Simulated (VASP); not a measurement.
VASP runs on Mo (bcc) share one base input (PBE GGA, plane waves, VASP's PBE PAW potentials (set 64)) and change the settings named in each case.

KPOINTS:
```
Regular mesh
0
gamma
  14 14 14
```

**POSCAR**
```
Mo
1
   -1.5750000000     1.5750000000     1.5750000000
    1.5750000000    -1.5750000000     1.5750000000
    1.5750000000     1.5750000000    -1.5750000000
Mo
1
Direct
  0.0000000000   0.0000000000   0.0000000000
```

**INCAR**
```
SYSTEM = Mo
PREC = Accurate
ENCUT = 550
EDIFF = 1E-7
NELM = 100
ALGO = Normal
LREAL = .FALSE.
LASPH = .TRUE.
ISMEAR = 1
SIGMA = 0.1
GGA = PE
LMAXMIX = 4
LWAVE = .FALSE.
LCHARG = .FALSE.
ISIF = 2
```

POTCAR, in this order: Mo_sv (PBE.64 set). Program: vasp_std.

```tsv
change	E (eV/atom)	P (GPa)	electronic steps
base run	-10.9184	3.87	11
NBANDS = 8, NEDOS = 601	___	___	___
NBANDS = 9, NEDOS = 601	-10.9184	3.86	13
NBANDS = 11, NEDOS = 601	-10.9184	3.87	11
NBANDS = 15, NEDOS = 601	-10.9184	3.86	13
NBANDS = 23, NEDOS = 601	-10.9184	3.86	13
NBANDS = 39, NEDOS = 601	-10.9184	3.87	11
NBANDS = 71, NEDOS = 601	-10.9184	3.86	13
NBANDS = 135, NEDOS = 601	-10.9184	3.86	11
```

**Question.** What belongs in the gaps?

**Answer.** 
- NBANDS = 8, NEDOS = 601, E (eV/atom): -10.9168
- NBANDS = 8, NEDOS = 601, P (GPa): 3.97
- NBANDS = 8, NEDOS = 601, electronic steps: 13

Eight bands are too few for this metal: they leave out states that are partly filled at some k-points, so the energy comes out too high. From nine bands on it no longer changes at the digits shown.

The compound is Mo in the bcc structure. The cell was not relaxed at this level.
